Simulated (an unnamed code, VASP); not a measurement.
## Cross-check of C (graphene 5 layers, ABC) between VASP and the unnamed code

Wanted: the spread between two codes on one cell, functional and k mesh. The structure shown is the start of the unnamed-code relaxation below; VASP solves that cell, so the two are compared at the walk's first step.

Main program and level: unnamed code; plane waves, with VASP 6.6.1 beside it; PBE with D3(BJ).

### Step 1. Set-up

The cell holds 10 atoms: 10 C. Cell: a = 2.467 Å, b = 2.467 Å, c = 57.800 Å, α = 90.0°, β = 90.0°, γ = 120.0°. Vacuum lies along c.

### Step 2. The unnamed code: relaxation, PBE with D3(BJ)

The unnamed code runs on its default PAW (the set named soft_2) files.

The two programs are compared at the cell with which this relaxation starts, whose forces are those of its first step.

Contents of input.yaml:

```yaml
crystal:
  lattice:
    - [2.467, 0.0, 0.0]
    - [-1.2335, 2.1364846711, 0.0]
    - [0.0, 0.0, 57.8000000014]
  atoms:
    - { symbol: C, position: [0.6666666667, 0.3333333333, 0.384083045] }
    - { symbol: C, position: [0.3333333333, 0.6666666667, 0.384083045] }
    - { symbol: C, position: [0.0, 0.0, 0.4420415225] }
    - { symbol: C, position: [0.6666666667, 0.3333333333, 0.4420415225] }
    - { symbol: C, position: [0.3333333333, 0.6666666667, 0.5] }
    - { symbol: C, position: [0.0, 0.0, 0.5] }
    - { symbol: C, position: [0.6666666667, 0.3333333333, 0.5579584775] }
    - { symbol: C, position: [0.3333333333, 0.6666666667, 0.5579584775] }
    - { symbol: C, position: [0.0, 0.0, 0.615916955] }
    - { symbol: C, position: [0.6666666667, 0.3333333333, 0.615916955] }
  periodic: [true, true, false]
kpoints:
  mp_grid: { grid: [18, 18, 1] }
hamiltonian:
  xc: pbe
  dispersion: d3bj
scf:
  occupations: { method: fermi_dirac, width: 0.05 }
  convergence: { dr2_threshold: 1.0e-09 }
relax:
  f_tol: 0.004
  max_steps: 90
  cell: {}
output:
  write_potential: true
  write_density: true
  volumetric_format: npy
```

Launch:

```
$ dft run input.yaml --threads 8 --pin off --max-ram 12288MiB --backend cpu --events-out ev --progress --plain --runs-dir out
```

Numbers of over 12 decimals in the logs are rounded to 6 here.

The log of the run:

```text
Warning: relax.cell: scf.convergence.dr2_threshold = 1e-9 eV is looser than the 1.82628387784e-10 eV advised for a relaxation that steers and ends on the stress (1e-10 eV for each atom of the cell: 10, times the square of relax.cell.stress_2d_tol = 0.05 N/m over 23.4 Å (the atoms' height at the walk's start and 5 Å past either face), 2.137e-2 GPa, over a crystal's default 0.05). What an SCF threshold leaves in a stress goes as its square root, and in the free energy as the threshold itself, and one threshold admits the most on a small cell: [figures from the program's tests cut] Set scf.convergence.dr2_threshold to 1.82628387784e-10 eV or tighter. [rest of the remark cut]
Engine: dft, x86_64-unknown-linux-gnu
Pseudopotentials: kind: paw
Pseudopotential: C, paw, valence charge 4, recommended cutoff 420 eV (normal), C.paw
Functional definition: PBE
  parameter kappa = 0.804
  parameter beta = 0.066725
  exchange = pbe_x(kappa = kappa, mu = beta*pi^2/3)
  correlation = pbe_c(beta = beta)
Crystal: 10 atoms, lattice volume = 304.647 Å³
Basis set: ecut = 420 eV, 5743 PW (Γ), exchange–correlation on 36×36×800 points (8 copies of the dense FFT grid, shifted against one another)
Bands: 30, of which v1, the nominal top of the filled ones, is band 20 counted from 1 (19 counted from 0)
Symmetry: 12 space group operations
Space group: P-3m1 (ITA 164), of the structure as read, at distance tolerance 6.7e-5 Å
k-points: 37 of 324
Non-local potential: C, projectors of the file, l = 0: 2, l = 1: 2, l = 2: 1
PAW form: soft (Blöchl's): semilocal exchange-correlation on the pseudo side does not see the compensation charge
PAW one-centre angular grid: C, 110 points (default); XC on 64 Gauss nodes
Initial density: superposition of atomic densities (neutral atoms: chi_scale 0, normalization atom), corrected by the library's trained network
Initial wavefunctions: pseudopotential atomic-orbital guess
Functional: x = pbe(κ = 0.804, μ = 0.219515), c = pbe(β = 0.066725)
SCF iter   1: F=—  HF=-2510.727837 eV  |F-HF|=—  |Δ(HF+E_count)|=         —  Δρ=1.57e-3  dr2=7.86e-3  ethr=1.77e-3  ⟨swp⟩=22.3  Hψ=11768  notcnv=0  defer=26
preconditioner: auto → LDOS  [metal: Δε(μ)=0.337 eV  Ē_g=15.158 eV  σ=0.050 eV  W_gap=0.50  n_scr=34 (ndim 8)  ℏωp=13.5 eV  f_vac=0.701  D(μ)=0.13/eV (n_scr^D=4)  β→1.0]
SCF iter   2: F=—  HF=-2510.729615 eV  |F-HF|=—  |Δ(HF+E_count)|=   1.78e-3  Δρ=6.84e-4  dr2=5.13e-3  ethr=1.96e-5  ⟨swp⟩=4.4  Hψ=3311  notcnv=0  defer=147
SCF iter   3: F=—  HF=-2510.728347 eV  |F-HF|=—  |Δ(HF+E_count)|=   1.27e-3  Δρ=2.97e-4  dr2=1.19e-3  ethr=1.28e-5  ⟨swp⟩=3.6  Hψ=2283  notcnv=0  defer=146
SCF iter   4: F=—  HF=-2510.728077 eV  |F-HF|=—  |Δ(HF+E_count)|=   2.70e-4  Δρ=8.27e-5  dr2=3.77e-5  ethr=2.98e-6  ⟨swp⟩=2.9  Hψ=1782  notcnv=0  defer=141
SCF iter   5: F=—  HF=-2510.728127 eV  |F-HF|=—  |Δ(HF+E_count)|=   4.95e-5  Δρ=3.56e-5  dr2=2.56e-5  ethr=9.43e-8  ⟨swp⟩=3.0  Hψ=2136  notcnv=0  defer=141
SCF iter   6: F=—  HF=-2510.728126 eV  |F-HF|=—  |Δ(HF+E_count)|=   6.18e-7  Δρ=6.36e-6  dr2=2.03e-7  ethr=6.39e-8  ⟨swp⟩=2.8  Hψ=1693  notcnv=0  defer=141
SCF iter   7: F=—  HF=-2510.728003 eV  |F-HF|=—  |Δ(HF+E_count)|=   1.23e-4  Δρ=2.52e-6  dr2=1.33e-8  ethr=5.08e-10  ⟨swp⟩=3.3  Hψ=2301  notcnv=0  defer=142
SCF iter   8: F=—  HF=-2510.728003 eV  |F-HF|=—  |Δ(HF+E_count)|=   1.79e-7  Δρ=8.86e-7  dr2=2.14e-9  ethr=3.32e-11  ⟨swp⟩=3.0  Hψ=2061  notcnv=0  defer=142
SCF iter   9: F=-2510.728003 eV  HF=-2510.728003 eV  |F-HF|=8.19e-12  |Δ(HF+E_count)|=   2.58e-9  Δρ=3.02e-7  dr2=2.50e-10  ethr=2.50e-12  ⟨swp⟩=10.1  Hψ=7172  notcnv=0
SCF 1 converged in 9 iterations: F = -2510.728003 eV  dr2 = 2.50e-10
  greatest PAW one-centre occupation: 0.672 electrons in one spin orbital (limit 2), on the C atom at site 9 (counted from 0), in its partial waves of l = 0
relax step   1: F+E_penalty+E_count = -2510.72800303 eV  Δ(F+E_penalty+E_count) = +0.000e0 eV  max|allowed force component| = 2.136e-2 eV/Å  Δτ_max = 0.0000 Å  P = -1.719 N/m  Ω = 304.647 Å³  fix = [c, alpha, beta]  reactions: c +0.000 N/m  (9 SCF iters, accepted)
Crystal: 10 atoms, lattice volume = 304.310 Å³
Basis set: ecut = 420 eV, 5731 PW (Γ), exchange–correlation on 36×36×800 points (8 copies of the dense FFT grid, shifted against one another)
Initial density: handed on by an earlier stage of this run
Initial wavefunctions: those handed on with the density
[...]
Initial wavefunctions: pseudopotential atomic-orbital guess (no wavefunctions were taken with the density)
iter 1 solved again at ethr=4.27e-7 eV; its pass at ethr=3.10e-3 eV (dr2=1.71e-4 eV) is discarded
SCF iter   1: F=—  HF=-2510.729178 eV  |F-HF|=—  |Δ(HF+E_count)|=         —  Δρ=5.23e-6  dr2=1.32e-8  ethr=4.27e-7  ⟨swp⟩=6.5  Hψ=16409  notcnv=0  defer=3
eigensolver tolerance schedule: the retry pair's looser diagonalisation over-reported the residual by 12969.93 of it (diagonalisation noise at an unbounded share of the residual, at the tolerance the schedule requests for it); recorded, not acted on — ethr = c·dr2/N_el stays at c = 1.0e-1
preconditioner: auto → LDOS  [metal: Δε(μ)=0.318 eV  Ē_g=15.132 eV  σ=0.050 eV  W_gap=0.50  n_scr=34 (ndim 8)  ℏωp=13.5 eV  f_vac=0.700  D(μ)=0.13/eV (n_scr^D=4)  β→1.0]
SCF iter   2: F=—  HF=-2510.729064 eV  |F-HF|=—  |Δ(HF+E_count)|=   1.14e-4  Δρ=1.79e-6  dr2=6.33e-9  ethr=3.29e-11  ⟨swp⟩=5.1  Hψ=3647  notcnv=0  defer=2
SCF iter   3: F=—  HF=-2510.729064 eV  |F-HF|=—  |Δ(HF+E_count)|=   1.12e-9  Δρ=6.28e-7  dr2=1.21e-9  ethr=1.58e-11  ⟨swp⟩=2.4  Hψ=1963  notcnv=0  defer=2
SCF iter   4: F=—  HF=-2510.729064 eV  |F-HF|=—  |Δ(HF+E_count)|=  7.08e-10  Δρ=3.04e-7  dr2=1.80e-9  ethr=2.50e-12  ⟨swp⟩=21.2  Hψ=9694  notcnv=0
SCF iter   5: F=-2510.729064 eV  HF=-2510.729064 eV  |F-HF|=1.01e-10  |Δ(HF+E_count)|=  3.05e-10  Δρ=8.35e-8  dr2=7.94e-11  ethr=2.50e-12  ⟨swp⟩=7.8  Hψ=7119  notcnv=0
SCF 6 converged in 5 iterations: F = -2510.729064 eV  dr2 = 7.94e-11
relax step   6: F+E_penalty+E_count = -2510.72906355 eV  Δ(F+E_penalty+E_count) = +4.084e-4 eV  max|allowed force component| = 1.008e-3 eV/Å  Δτ_max = 0.0000 Å  P = +0.017 N/m  Ω = 304.174 Å³  fix = [c, alpha, beta]  reactions: c +0.000 N/m  stress off target by 1.71e-2 N/m on what of the cell is left free  SCF on the basis re-selected at this cell (its energy is not comparable with the rows above)  (5 SCF iters)
basis re-selected at this cell: Δ(F+E_penalty+E_count) = +4.084e-4 eV, ΔP = -0.015 N/m vs the last step (what re-selecting the basis moved, of the pressure what is left beyond the Pulay correction that the steps carried, after the strain that the cell walked since its last selection, with what the two solves' SCF thresholds leave and, on support functions, any second-order correction that the steps lacked; it is no m [...]
WARN: The output density's exchange-correlation potential varies sharply where the density is thin. Do not read a vacuum level from v_tot or v_xc, or from such a field of the output density. On a cell that repeats whose density bears no net charge and no dipole along the vacuum's axis use v_es (v_loc + v_h of the components); under efield.dipole_correction with no amplitude use v_es + v_field, which holds any externa [...]
SCF converged after 5 iterations
Free energy (F): -2510.729064 eV
Harris-Foulkes:  -2510.729064 eV  (|F-HF|=1.01e-10)
Internal energy: -2510.728148 eV  (E = F + TS)
E sigma→0 (E₀):  -2510.728606 eV
Entropy (-TS):   -0.000915 eV (-0.092 meV/atom)
Fermi energy:    -4.275750 eV
--- Per-component energies (eV) ---
  E_band       = -536.759577
  E_kinetic    = 909.203967
  E_local      = -246895.308140  (includes V_loc(G=0)·N_el)
  E_nonlocal   = 273.028275
  E_hartree    = 122919.379390
  E_xc         = -480.075469
  E_vxc        = -594.402483  (∫ρ·V_xc dr)
  E_paw        = -993.444976  (= ΣΔE_a)
  E_vpaw       = -68.041232  (= ΣTr[D̂ρ^β])
  E_aug_tail   = 0.000074  (compensation charges beyond the density's cutoff)
  E_ewald      = 121757.892323
  E_disp       = -1.403592  (pairwise vdW)
  E_smearing   = -0.000915  (= −TS)
  E_closure    = -0.000000  (closes the sum)
  Σ components = -2510.729064   (vs F -2510.729064, Δ=0.00e0)
--- Forces (eV/Å), atoms counted from 1 ---
  atom   1  C     -0.00000000     0.00000000    -0.00040606
  atom   2  C      0.00000000    -0.00000000     0.00041190
  atom   3  C     -0.00000000     0.00000000    -0.00100785
  atom   4  C      0.00000000    -0.00000000     0.00079906
  atom   5  C     -0.00000000     0.00000000    -0.00095324
  atom   6  C      0.00000000    -0.00000000     0.00095324
  atom   7  C     -0.00000000     0.00000000    -0.00079906
  atom   8  C      0.00000000    -0.00000000     0.00100785
  atom   9  C     -0.00000000     0.00000000    -0.00041190
  atom  10  C      0.00000000    -0.00000000     0.00040606
  max |Σ_I F_I| component: 4.44e-16 eV/Å
--- 2D stress c σ (N/m, compression-positive) ---
        0.017057      -0.000000      -0.000000
       -0.000000       0.017057      -0.000000
       -0.000000      -0.000000       0.000000
  P = ½ c Tr σ = 0.0171 N/m
--- Band table (eV; the first three rows and the last of 37) ---
  k-point 0: bands = [... 16 lower, -7.3020, -7.3020, -7.3002, -7.3002, -0.7255, -0.6863, 0.1831, 0.2243, ... 6 higher]
  k-point 1: bands = [... 16 lower, -7.4687, -7.4629, -7.4577, -7.4546, -0.6275, -0.5877, 0.2825, 0.3255, ... 6 higher]
  k-point 2: bands = [... 16 lower, -7.8874, -7.8794, -7.8723, -7.8676, -0.3335, -0.2922, 0.5803, 0.6294, ... 6 higher]
  k-point 36: bands = [... 16 lower, -4.6173, -4.6017, -4.5940, -4.2755, -4.2755, -3.9640, -3.9640, -3.9639, ... 6 higher]
  the weakly bound empty levels are not read free of the cell's end (no_gap_told)
--- Relaxed structure (5 steps of the walk, 4 accepted, 1 SCFs on fresh bases) ---
  F+E_penalty+E_count = -2510.72906355 eV   max|allowed force component| = 1.008e-3 eV/Å   (the final SCF, on the basis selected at the relaxed cell)
  cell:  # Å, volume = 304.1736 Å³
    - [2.465083, 0.0, 0]
    - [-1.232541, 2.134824, 0]
    - [0, 0, 57.8000000014]
  atoms:
    - { symbol: C, position: [0.666667, 0.333333, 0.383130] }
    - { symbol: C, position: [0.333333, 0.666667, 0.383120] }
    - { symbol: C, position: [5.9211894662777065e-18, 1.110223024649391e-17, 0.441703] }
    - { symbol: C, position: [0.666667, 0.333333, 0.441684] }
    - { symbol: C, position: [0.333333, 0.666667, 0.500010] }
    - { symbol: C, position: [5.9211894662776965e-18, 1.1102230246493897e-17, 0.499990] }
    - { symbol: C, position: [0.666667, 0.333333, 0.558316] }
    - { symbol: C, position: [0.333333, 0.666667, 0.558297] }
    - { symbol: C, position: [5.921189466277697e-18, 1.1102230246493893e-17, 0.616880] }
    - { symbol: C, position: [0.666667, 0.333333, 0.616870] }
```

Run time: 35 s. Hardware: 8 threads of Intel Xeon Platinum 8259CL at 2.50GHz (Skylake/Cascade Lake), shared host; peak memory 1.1 GiB.

[end of part 1 of 2]

[Lines on the potential files, build, host, timing and source positions are cut from VASP's logs without a mark.]

[Logs are printed without paths, hosts, clocks, repeated set-up lines and the standing remarks that a program may print on its own settings, such as how far it seeks lower states.]

[Hosts, paths, dates, database ids (printed as entryN), source tags and the programs' standing remarks are cut or masked in the printed files.]

[VASP runs that did not converge can be left out without a line of their own.]
